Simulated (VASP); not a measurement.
Output of a VASP run:

### OUTCAR
```
 ion  position               nearest neighbor table
   1  0.000  0.000  0.000-   7 2.38   8 2.38   6 2.38   5 2.38
   2  0.750  0.250  0.500-   6 2.38   5 2.38   7 2.38   8 2.38
   3  0.500  0.500  0.000-   5 2.36   6 2.36   7 2.36   8 2.36
   4  0.250  0.750  0.500-   6 2.36   7 2.36   8 2.36   5 2.36
   5  0.875  0.871  0.496-   3 2.36   4 2.36   2 2.38   1 2.38
   6  0.129  0.625  0.004-   3 2.36   4 2.36   2 2.38   1 2.38
   7  0.375  0.379  0.504-   3 2.36   4 2.36   1 2.38   2 2.38
   8  0.621  0.125  0.996-   4 2.36   3 2.36   1 2.38   2 2.38
  LATTYP: Found a body centered tetragonal cell.
 ALAT       =     5.5047025314
 C/A-ratio  =     1.9677775698
 Subroutine PRICEL returns:
 Original cell was already a primitive cell.
 Subroutine GETGRP returns: Found  8 space group operations
The static configuration has the point symmetry S_4 .
 The point group associated with its full space group is D_2d.
The dynamic configuration has the point symmetry S_4 .
 Subroutine INISYM returns: Found  8 space group operations
 Subroutine IBZKPT returns following result:
 Found     30 irreducible k-points:

 Following reciprocal coordinates:
            Coordinates               Weight
  0.000000  0.000000  0.000000      1.000000
  0.166667  0.000000 -0.000000      8.000000
  0.333333  0.000000 -0.000000      8.000000
  0.500000 -0.000000  0.000000      4.000000
  0.166667  0.166667 -0.000000      8.000000
  0.333333  0.166667  0.000000     16.000000
  0.500000  0.166667  0.000000     16.000000
 -0.333333  0.166667  0.000000     16.000000
 -0.166667  0.166667  0.000000      4.000000
  0.333333  0.333333 -0.000000      8.000000
  0.500000  0.333333  0.000000     16.000000
 -0.333333  0.333333  0.000000      4.000000
  0.500000  0.500000  0.000000      2.000000
  0.166667  0.166667  0.166667      8.000000
  0.333333  0.166667  0.166667      8.000000
 -0.166667  0.166667  0.166667      4.000000
  0.333333  0.333333  0.166667      4.000000
 -0.333333  0.333333  0.166667      8.000000
 -0.166667  0.333333  0.166667      8.000000
  0.500000  0.500000  0.166667      4.000000
 -0.333333  0.500000  0.166667     16.000000
 -0.166667  0.500000  0.166667      8.000000
 -0.333333 -0.333333  0.166667      8.000000
 -0.166667 -0.333333  0.166667      8.000000
 -0.166667 -0.166667  0.166667      2.000000
 -0.333333  0.333333  0.333333      4.000000
  0.500000  0.500000  0.333333      4.000000
 -0.333333  0.500000  0.333333      8.000000
 -0.333333 -0.333333  0.333333      2.000000
  0.500000  0.500000  0.500000      1.000000
   k-points           NKPTS =     30   k-points in BZ     NKDIM =     30   number of bands    NBANDS=     43
   number of dos      NEDOS =    301   number of ions     NIONS =      8
   total plane-waves  NPLWV = 125000
   dimension x,y,z NGX =    50 NGY =   50 NGZ =   50
   dimension x,y,z NGXF=   100 NGYF=  100 NGZF=  100
   ions per type =               2   2   4
   PREC   = accura    normal or accurate (medium, high low for compatibility)
   ISTART =      0    job   : 0-new  1-cont  2-samecut
   ICHARG =      2    charge: 1-file 2-atom 10-const
   ISPIN  =      1    spin polarized calculation?
   LNONCOLLINEAR =      F non collinear calculations
   LSORBIT =      F    spin-orbit coupling
   INIWAV =      1    electr: 0-lowe 1-rand  2-diag
   ENCUT  =  500.0 eV  36.75 Ry    6.06 a.u.  12.16 12.16 12.16*2*pi/ulx,y,z
   NELM   =    100;   NELMIN=  2; NELMDL= -5     # of ELM steps
   EDIFF  = 0.1E-05   stopping-criterion for ELM
   LREAL  =      F    real-space projection
   NLSPLINE    = F    spline interpolate recip. space projectors
   LMAXMIX     =    4 max onsite mixed and CHGCAR
   VOSKOWN=      0    Vosko Wilk Nusair interpolation
   EDIFFG = -.2E-01   stopping-criterion for IOM
   NSW    =     40    number of steps for IOM
   NBLOCK =      1;   KBLOCK =     40    inner block; outer block
   IBRION =      2    ionic relax: 0-MD 1-quasi-New 2-CG
   NFREE  =      1    steps in history (QN), initial steepest desc. (CG)
   ISIF   =      3    stress and relaxation
...
```

File OSZICAR:
```
       N       E                     dE             d eps       ncg     rms          rms(c)
DAV:   1     0.672744210802E+03    0.67274E+03   -0.32695E+04  3070   0.297E+03
DAV:   2     0.861755180241E+02   -0.58657E+03   -0.57113E+03  2580   0.812E+02
DAV:   3    -0.282171382471E+02   -0.11439E+03   -0.11267E+03  2889   0.206E+02
DAV:   4    -0.355046999862E+02   -0.72876E+01   -0.72574E+01  3114   0.581E+01
DAV:   5    -0.356845026988E+02   -0.17980E+00   -0.17963E+00  3128   0.973E+00    0.104E+01
DAV:   6    -0.345893220309E+02    0.10952E+01   -0.32016E+00  3515   0.340E+01    0.714E+00
DAV:   7    -0.345726160632E+02    0.16706E-01   -0.23748E+00  3048   0.787E+00    0.309E+00
DAV:   8    -0.345615959927E+02    0.11020E-01   -0.80126E-02  3128   0.201E+00    0.135E+00
DAV:   9    -0.345604374971E+02    0.11585E-02   -0.28688E-02  3432   0.134E+00    0.205E-01
DAV:  10    -0.345605121084E+02   -0.74611E-04   -0.29183E-03  3163   0.702E-01    0.107E-01
DAV:  11    -0.345608049724E+02   -0.29286E-03   -0.69654E-04  3058   0.218E-01    0.573E-02
DAV:  12    -0.345608727142E+02   -0.67742E-04   -0.12450E-04  2931   0.123E-01    0.125E-02
DAV:  13    -0.345608838307E+02   -0.11117E-04   -0.27617E-05  2797   0.286E-02    0.503E-03
DAV:  14    -0.345608850069E+02   -0.11763E-05   -0.22339E-06  2276   0.149E-02    0.180E-03
DAV:  15    -0.345608852737E+02   -0.26681E-06   -0.74227E-07  1633   0.579E-03
   1 F= -.34560885E+02 E0= -.34560885E+02  d E =-.345609E+02
```

OUTCAR:
```
------------------------ aborting loop because EDIFF is reached ----------------------------------------
  FORCE on cell =-STRESS in cart. coord.  units (eV):
  Direction    XX          YY          ZZ          XY          YZ          ZX
  --------------------------------------------------------------------------------------
  Total       -0.0841621     -0.0841621      0.0210034      0.0000000      0.0000000      0.0000000
  in kB       -0.8216363     -0.8216363      0.2050468      0.0000000      0.0000000      0.0000000
  external PRESSURE =      -0.4794086 kB  Pullay stress =       0.0000000 kB
  volume of cell :      164.11
      direct lattice vectors                 reciprocal lattice vectors
    -2.752351266  2.752351266  5.416015085     0.000000000  0.181662859  0.092318798
     2.752351266 -2.752351266  5.416015085     0.181662859  0.000000000  0.092318798
     2.752351266  2.752351266 -5.416015085     0.181662859  0.181662859  0.000000000
  FREE ENERGIE OF THE ION-ELECTRON SYSTEM (eV)
  ---------------------------------------------------
  free  energy   TOTEN  =       -34.5608852737 eV

  energy  without entropy=      -34.5608852737  energy(sigma->0) =      -34.56088527

 reached required accuracy - stopping structural energy minimisation
```
(Selected blocks of OUTCAR.)

### POSCAR
```
ZnGeP2
1
   -2.7523512657     2.7523512657     5.4160150849
    2.7523512657    -2.7523512657     5.4160150849
    2.7523512657     2.7523512657    -5.4160150849
Zn Ge P
2 2 4
Direct
  1.0000000000   1.0000000000   1.0000000000
  0.7500000000   0.2500000000   0.5000000000
  0.5000000000   0.5000000000   1.0000000000
  0.2500000000   0.7500000000   0.5000000000
  0.8750000000   0.8709585546   0.4959585546
  0.1290414454   0.6250000000   0.0040414454
  0.3750000000   0.3790414454   0.5040414454
  0.6209585546   0.1250000000   0.9959585546
```

Problem. Reconstruct the remaining input files.

Solution. This is not unique; one that fits is the input of the run itself, PBE GGA, plane waves, VASP's PBE PAW potentials (set 64).

### KPOINTS
```
Regular mesh
0
G
  6 6 6
0 0 0
```

**INCAR**
```
EDIFF=1E-6   # SCF stop (eV)
LASPH=T   # aspherical one-centre terms
SYSTEM=ZnGeP2
PREC=Accurate
EDIFFG=-0.02
ALGO=Normal   # blocked Davidson
ENCUT=500   # plane-wave cut-off (eV)
GGA=PE
LMAXMIX=4   # l cut-off of mixed one-centre charges
SIGMA=0.05   # width (eV)
ISIF=3   # ions, shape and volume
LWAVE=F
LREAL=F
ISMEAR=0
NELM=100   # most electronic steps
LCHARG=F
IBRION=2
NSW=40
```

POTCAR, in this order: Zn Ge_d P (PBE.64 set). Program: vasp_std.

The compound is ZnGeP2 in the chalcopyrite structure. It was relaxed first.
